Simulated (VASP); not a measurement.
```
CELL_PARAMETERS angstrom
      4.01297     0.00000     0.00000
      0.00000     4.01297     0.00000
      0.00000     0.00000     4.11029
ATOMIC_POSITIONS crystal
  K  0.50000 0.50000 0.49995
  Nb 0.00000 0.00000 0.01492
  O  0.50000 0.00000 0.97414
  O  0.00000 0.50000 0.97414
  O  0.00000 0.00000 0.47165
```

The numbers are results of PBE GGA, VASP's PBE PAW potentials (set 64) (plane waves; VASP), not measurements. Run with 400 eV cut-off, 8×8×8 Γ-centred mesh, Gaussian smearing of 0.010 eV, potentials K_sv Nb_sv O.

At this cut-off the stress carries a Pulay error, which pulls relaxed volumes low.

Q: Estimate the energy per atom (σ→0), pressure, largest force.

A: 
```yaml
energy per atom (σ→0): -7.786 eV/atom
pressure: -5.09 GPa
largest_force: 0.383 eV/Å
```

The structure comes from a computed database's KNbO3 entry (P4mm); how it stands against other phases isn't given here. The cell was not relaxed at this level.
